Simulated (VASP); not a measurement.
Given:

```
Sn
1.0
    0.00000     3.30974     3.30974
    3.30974     0.00000     3.30974
    3.30974     3.30974     0.00000
Sn
2
Direct
  0.00000   0.00000   0.00000
  0.25000   0.25000   0.25000
```

Method: AM05 GGA, VASP's PBE PAW potentials (set 64) (plane waves; VASP 6.6.1). Run with 520 eV cut-off, 10×10×10 Γ-centred mesh, first-order Methfessel-Paxton smearing of 0.10 eV, potentials Sn_d.

Q: The job: Sn (diamond), 2 atoms, AM05, static run, 520 eV, 10×10×10 Γ-centred mesh. Roughly how much core time does it take on a busy server core?

A: About 80 core-seconds (one run on a shared machine, a rough figure). It had 47 irreducible k-points, 18 bands, up to 1980 plane waves and 13 electronic steps.

The compound is Sn in the diamond structure, grey tin, stable below 13 °C. This cell is one point of a volume scan, at 1.03 of the reference volume.
